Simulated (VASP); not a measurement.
# KLiF2 (alpha-NaFeO2 type (invented)) (R-3m) in VASP: a series of runs

KLiF2 (alpha-NaFeO2 type (invented)) is run at these levels: LDA; tasks: single point, relaxation of the atoms.

Everything below comes from runs of VASP 6.6.1. Logs are shortened: lines on timing, memory, paths and dates and some standing lists are left out, and cuts for length are marked.

## (1) The cell of the first run

It takes space group R-3m (No. 166, trigonal). Conventional cell: a = 3.180 Å, b = 3.180 Å, c = 16.571 Å, α = 90.00°, β = 90.00°, γ = 120.00°. Li (site symmetry -3m) has 6 F at 2.12 Å within 2.8 Å. K (site symmetry -3m) has 6 F at 2.50 Å and 6 K at 3.18 Å and 6 Li at 3.32 Å within 3.4 Å. Within 2.9 Å of F (site symmetry 3m) lie 3 Li at 2.12 Å and 3 K at 2.50 Å and 3 F at 2.81 Å.

## (2) Single point, LDA (strain hydro of +0.005, then relaxed in part)

Contents of INCAR:

```
PREC     = Accurate       # precision mode
ENCUT    = 520            # plane-wave cutoff, eV
EDIFF    = 1E-6           # SCF threshold, eV
ISMEAR   = 0              # smearing method
SIGMA    = 0.01           # smearing width, eV
LREAL    = F              # projectors in reciprocal space
LASPH    = T              # aspherical terms in the spheres
NELM     = 100            # most SCF steps
ALGO     = Normal         # electronic algorithm
ISIF     = 2              # what is computed and relaxed
LWAVE    = F              # write WAVECAR
LCHARG   = F              # write CHGCAR
NBANDS   = 21             # bands
```

Contents of KPOINTS:

```
regular mesh
0
Gamma
  6 6 6
```

Contents of POSCAR:

```
KLiF2
1.0
    1.5902359364      0.9181231460      5.5237918048
   -1.5902359364      0.9181231460      5.5237918048
    0.0000000000     -1.8362462920      5.5237918048
Li K F
1 1 2
Direct
    1.0000000000      0.0000000000      0.0000000000
    0.5000000000      0.5000000000      0.5000000000
    0.2690535208      0.2690535208      0.2690535208
    0.7309464792      0.7309464792      0.7309464792
```

Potentials or basis: VASP PAW LDA potentials, release 64 (Li_sv, K_sv, F).

Run with:

```bash
$ cat potpaw_LDA.64/Li_sv/POTCAR potpaw_LDA.64/K_sv/POTCAR potpaw_LDA.64/F/POTCAR > POTCAR
$ mpirun -np 1 vasp_std > vasp.out
```

OUTCAR:

```text
PREC = Accurate
   ENCUT = 520
   EDIFF = 1E-6
   ISMEAR = 0
   LREAL = F
   LASPH = T
   NELM = 100
   ISIF = 2

 ion  position               nearest neighbor table
   1  0.000  0.000  0.000-   4 2.12   4 2.12   3 2.12   3 2.12   4 2.12   3 2.12
   2  0.500  0.500  0.500-   3 2.50   3 2.50   4 2.50   4 2.50   3 2.50   4 2.50
   3  0.269  0.269  0.269-   1 2.12   1 2.12   1 2.12   2 2.50   2 2.50   2 2.50
   4  0.731  0.731  0.731-   1 2.12   1 2.12   1 2.12   2 2.50   2 2.50   2 2.50

  LATTYP: Found a trigonal (rhomboedric) cell.
 ALAT       =     5.8210030362
 COS(alpha) =     0.8507351767

  Lattice vectors:

 A1 = (   1.5902359364,   0.9181231460,   5.5237918048)
 A2 = (  -1.5902359364,   0.9181231460,   5.5237918048)
 A3 = (   0.0000000000,  -1.8362462920,   5.5237918048)

Analysis of symmetry for initial positions (statically):
=====================================================================
 Subroutine PRICEL returns:
 Original cell was already a primitive cell.

 Routine SETGRP: Setting up the symmetry group for a
 trigonal (rhombohedral) supercell.

 Subroutine GETGRP returns: Found 12 space group operations
 (whereof 12 operations were pure point group operations)
 out of a pool of 12 trial point group operations.

The static configuration has the point symmetry D_3d.

Analysis of symmetry for dynamics (positions and initial velocities):
=====================================================================
 Subroutine PRICEL returns:
 Original cell was already a primitive cell.

 Routine SETGRP: Setting up the symmetry group for a
 trigonal (rhombohedral) supercell.

 Subroutine GETGRP returns: Found 12 space group operations
 (whereof 12 operations were pure point group operations)
 out of a pool of 12 trial point group operations.

The dynamic configuration has the point symmetry D_3d.

 Subroutine INISYM returns: Found 12 space group operations
 (whereof 12 operations are pure point group operations),
 and found     1 'primitive' translations

----------------------------------------------------------------------------------------

                                     Primitive cell

[... 89 lines left out ...]
   LNONCOLLINEAR =      F non collinear calculations
   LSORBIT =      F    spin-orbit coupling
   LASPH  =      T    aspherical Exc in radial PAW
   ENCUT  =  520.0 eV  38.22 Ry    6.18 a.u.  10.82 10.82 10.82*2*pi/ulx,y,z
   NELM   =    100;   NELMIN=  2; NELMDL= -5     # of ELM steps
   EDIFF  = 0.1E-05   stopping-criterion for ELM
   LREAL  =      F    real-space projection
   EDIFFG = 0.1E-04   stopping-criterion for IOM
   NSW    =      0    number of steps for IOM
   IBRION =     -1    ionic relax: 0-MD 1-quasi-New 2-CG
   NFREE  =      0    steps in history (QN), initial steepest desc. (CG)
   ISIF   =      2    stress and relaxation
   ISYM   =      2    0-nonsym 1-usesym 2-fastsym
   POTIM  = 0.5000    time-step for ionic-motion
   TEBEG  =    0.0;   TEEND  =   0.0 temperature during run
   PSTRESS=    0.0 pullay stress
   NELECT =      26.0000    total number of electrons
   NUPDOWN=      -1.0000    fix difference up-down
   EMIN   =  10.00;   EMAX   =-10.00  energy-range for DOS
   EFERMI =   0.00;   METHOD = LEGACY
   ISMEAR =     0;   SIGMA  =   0.01  broadening in eV -4-tet -1-fermi 0-gaus
   EFERMI_NEDOS =   21; number of points for ismear=-14 and -15
   IALGO  =     38    algorithm
   IMIX   =      4    mixing-type and parameters
     AMIX     =   0.40;   BMIX     =  1.00
     AMIX_MAG =   1.60;   BMIX_MAG =  1.00
  volume/ion in A,a.u.               =      12.10        81.64
  Fermi-wavevector in a.u.,A,eV,Ry     =   1.330911  2.515057 24.100318  1.771323
  Thomas-Fermi vector in A             =   2.459962
   LORBIT       =      0    0 simple, 1 ext, 2 COOP (PROOUT), +10 PAW based schemes
   GGA     = CA    functional components
   LHFCALC =     F    Hartree Fock is set to
   AEXX    =    0.0000 exact exchange contribution
   IVDW    =     0    specifies the selected vdW correction
   LEPSILON=     F    determine dielectric tensor
   LRPA    =     F    only Hartree local field effects (RPA)
 non-spin polarized calculation
 Gauss-broadening in eV      SIGMA  =   0.01
  energy-cutoff  :      520.00
  volume of cell :       48.39
 maximum number of plane-waves:      1314
 NGX is ok and might be reduce to    48
   NGX = 21   NGY = 21   NGZ = 21

 number of electron      26.0000001 magnetization

 Free energy of the ion-electron system (eV)
  ---------------------------------------------------
  ext. energy  EPLUGINS =         0.00000000
  ---------------------------------------------------
  free energy    TOTEN  =       -18.98675046 eV

  energy without entropy =      -18.98675046  energy(sigma->0) =      -18.98675046

 E-fermi :  -1.6573     XC(G=0): -10.2461

 val. band max:       -1.8279436737   @ k =   0.0000   0.0000   0.0000
 cond. band min:       4.8768677833   @ k =   0.0000   0.0000   0.0000
 fundamental gap:      6.7048114570
 Fermi energy:        -1.6573495867

 k-point     1 :       0.0000    0.0000    0.0000
  band No.  band energies     occupation
      1     -41.9663      2.00000
      2     -27.9753      2.00000
      3     -20.8241      2.00000
      4     -20.7225      2.00000
      5     -11.3122      2.00000
      6     -10.9098      2.00000
[... 565 lines left out ...]
     20      13.2219      0.00000
     21      14.4127      0.00000

 [... further k-points ...]

------------------------ aborting loop because EDIFF is reached ----------------------------------------

  FORCE on cell =-STRESS in cart. coord.  units (eV):
  Direction    XX          YY          ZZ          XY          YZ          ZX
  --------------------------------------------------------------------------------------
  -------------------------------------------------------------------------------------
  Total       -0.1802789     -0.1802789     -0.1984910      0.0000000      0.0000000     -0.0000000
  in kB       -5.9690389     -5.9690389     -6.5720434      0.0000000      0.0000000     -0.0000000
  external PRESSURE =      -6.1700404 kB  Pullay stress =       0.0000000 kB

 VOLUME and BASIS-vectors are now :
 -----------------------------------------------------------------------------
  energy-cutoff  :      520.00
  volume of cell :       48.39
      direct lattice vectors                 reciprocal lattice vectors
     1.590235936  0.918123146  5.523791805     0.314418753  0.181529752  0.060345021
    -1.590235936  0.918123146  5.523791805    -0.314418753  0.181529752  0.060345021
     0.000000000 -1.836246292  5.523791805     0.000000000 -0.363059503  0.060345021

 POSITION                                       TOTAL-FORCE (eV/Angst)
 -----------------------------------------------------------------------------------
      0.00000      0.00000      0.00000        -0.000000      0.000000     -0.000000
      0.00000      0.00000      8.28569         0.000000      0.000000     -0.000000
      0.00000      0.00000      4.45859        -0.000000      0.000000      0.044855
      0.00000      0.00000     12.11279        -0.000000     -0.000000     -0.044855
 -----------------------------------------------------------------------------------
    total drift:                                0.000000      0.000000     -0.000000

  FREE ENERGIE OF THE ION-ELECTRON SYSTEM (eV)
  ---------------------------------------------------
  free  energy   TOTEN  =       -18.9867504577 eV

  energy  without entropy=      -18.9867504577  energy(sigma->0) =      -18.98675046
```

Wall time 2.1 min (1 thread of Intel Xeon Platinum 8259CL at 2.50GHz (Skylake/Cascade Lake), shared host); peak memory 0.26 GiB.

What came out:

- Free energy: -18.9868 eV
- Largest force: 0.045 eV/Å
- Band gap on the k mesh: 6.70 eV

Forces in eV/Å, atoms in the order of the input:
```
Li   0.000  0.000  0.000
K    0.000  0.000  0.000
F    0.000  0.000  0.045
F    0.000  0.000 -0.045
```

Caveat: the cell differs from its parent crystal (strain hydro of +0.005, then relaxed in part); the cutoff is under 1.25 times the usual one of these potentials, so pressure, stress and relaxed cells hold a basis-set (Pulay) error.

## (3) Relaxation of the atoms, LDA (strain hydro of +0.005)

Contents of INCAR:

```
SYSTEM = KLiF2
ALGO = Normal
EDIFF = 1E-6
EDIFFG = -0.002
ENCUT = 520
IBRION = 2
ISIF = 2
ISMEAR = 0
LASPH = .True.
LCHARG = .False.
LREAL = .False.
LWAVE = .False.
NELM = 60
NSW = 50
PREC = Accurate
SIGMA = 0.01
```

Contents of KPOINTS:

```
k-points
0
Gamma
  6 6 6
  0 0 0
```

POSCAR: that of step 2 with these lines changed.

```diff
@@ -10,3 +10,3 @@
     0.5000000000      0.5000000000      0.5000000000
-    0.2690535208      0.2690535208      0.2690535208
-    0.7309464792      0.7309464792      0.7309464792
+    0.2693214079      0.2693214079      0.2693214079
+    0.7306785921      0.7306785921      0.7306785921
```

Potentials or basis: VASP PAW LDA potentials, release 64 (Li_sv, K_sv, F).

Run with:

```bash
$ cat potpaw_LDA.64/Li_sv/POTCAR potpaw_LDA.64/K_sv/POTCAR potpaw_LDA.64/F/POTCAR > POTCAR
$ mpirun -np 1 vasp_std > vasp.out
```

Wall time 2.8 min (1 thread of Intel Xeon Platinum 8259CL at 2.50GHz (Skylake/Cascade Lake), shared host); peak memory 0.28 GiB.

Results (log left out):

| Property | Result |
| --- | --- |
| Free energy | -18.9870 eV |
| Energy gained by relaxing | 0.0 meV/atom |
| Ionic steps | 4 |
| Band gap on the k mesh | 6.67 eV |

Final structure:
```xyz
4
Lattice="1.5902 0.9181 5.5238 -1.5902 0.9181 5.5238 0.0000 -1.8362 5.5238" Properties=species:S:1:pos:R:3 pbc="T T T"
Li    0.0000    0.0000    0.0000
K     0.0000    0.0000    8.2857
F     0.0000    0.0000    4.4641
F     0.0000    0.0000   12.1072
```

Levels at points of the mesh, in eV from the valence-band top:
```tsv
k point	band 10	band 11	band 12	band 13	band 14	band 15	band 16	band 17
(0.00, 0.00, 0.00)	-0.53	-0.19	-0.19	0.00	6.67	9.10	10.10	11.21
(0.50, 0.00, 0.00)	-1.02	-0.93	-0.22	-0.14	7.66	10.15	11.99	12.22
(0.50, 0.50, 0.00)	-0.80	-0.67	-0.45	-0.44	7.64	11.03	11.26	12.43
(0.50, 0.50, 0.50)	-0.39	-0.39	-0.33	-0.33	7.32	9.11	9.46	11.26
```

Caveat: the cell differs from its parent crystal (strain hydro of +0.005); the cutoff is under 1.25 times the usual one of these potentials, so pressure, stress and relaxed cells hold a basis-set (Pulay) error.
